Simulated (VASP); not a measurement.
Input of a VASP 6.6.1 run:

The input INCAR:

```
SYSTEM = Be3Br
  PREC = Accurate
  ENCUT = 520
  EDIFF = 1E-6
  ISMEAR = 0
  SIGMA = 0.1
  LREAL = .False.
  LASPH = .True.
  NELM = 80
  ALGO = Normal
  ISIF = 2
  LWAVE = .False.
  LCHARG = .False.
  GGA = PE
  NBANDS = 14
```

File KPOINTS:

```
Automatic mesh
0
Gamma
  4 6 4
  0 0 0
```

Contents of POSCAR:

```
Be3Br
1.0
    3.6642845646      0.5084465656     -0.3226949573
    1.1181500172      5.4592091870      0.0530774846
   -1.6274663542      0.2988651804      3.3645163547
Be Br
3 1
Direct
    0.1364111042      0.9018832989      0.2258916457
    0.8506306304      0.8319716922      0.5842886980
    0.4190030731     -0.0224454024      0.8666548993
    0.0670836439      0.4041061253      0.5857184262
```

Potentials or basis: VASP PAW PBE potentials, release 64 (Be, Br).

Run with:

```sh
$ cat potpaw_PBE.64/Be/POTCAR potpaw_PBE.64/Br/POTCAR > POTCAR
$ mpirun -np 1 vasp_std > vasp.out
```

Q: What does it give for the pressure?

A: 0.1 GPa.

Q: Estimate the largest force.

A: 0.005 eV/Å.

Stress tensor (GPa, compression positive):
```
 0.02  0.00 -0.02
 0.00  0.16  0.03
-0.02  0.03  0.10
```

Caveat: the k points lie up to 0.49 Å⁻¹ apart, too coarse for converged energies and pressures of a metal.

A run of the PBE single point behind this (4 atoms in its input) took 40 s on one MPI rank of Intel Xeon Platinum 8259CL (Skylake/Cascade Lake). The host was shared with other jobs, which can slow a run.
